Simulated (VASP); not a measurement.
Data:

```
CELL_PARAMETERS angstrom
      1.61896    -2.80413     0.00000
      1.61896     2.80413     0.00000
      0.00000     0.00000     5.22377
ATOMIC_POSITIONS crystal
  Zn 0.66667 0.33333 0.50153
  Zn 0.33333 0.66667 0.00153
  O  0.66667 0.33333 0.88047
  O  0.33333 0.66667 0.38047
```

These are PBEsol GGA, VASP's PBE PAW potentials (set 64) (plane waves; VASP) values and carry that method's errors. Numerical set-up: 520 eV cut-off, 9×9×5 Γ-centred mesh, tetrahedra with Blöchl corrections, potentials Zn O.

The cores are frozen, which limits the accuracy of field gradients.

Task: Give the principal components of the electric field gradient (V/Å²) and the asymmetry η at each nucleus.

Result: 
```json
[
 {"atom": "Zn1", "Vxx": "-2.0", "Vyy": "-2.0", "Vzz": "3.9", "η": "0.00"},
 {"atom": "Zn2", "Vxx": "-2.0", "Vyy": "-2.0", "Vzz": "3.9", "η": "0.00"},
 {"atom": "O3", "Vxx": "0.5", "Vyy": "0.5", "Vzz": "-1.0", "η": "0.01"},
 {"atom": "O4", "Vxx": "0.5", "Vyy": "0.5", "Vzz": "-1.0", "η": "0.01"}
]
```

The compound is ZnO in the wurtzite structure. It was relaxed first. Every atom sits on a threefold axis, so η is zero by symmetry, and the 0.01 at the oxygens is numerical noise.
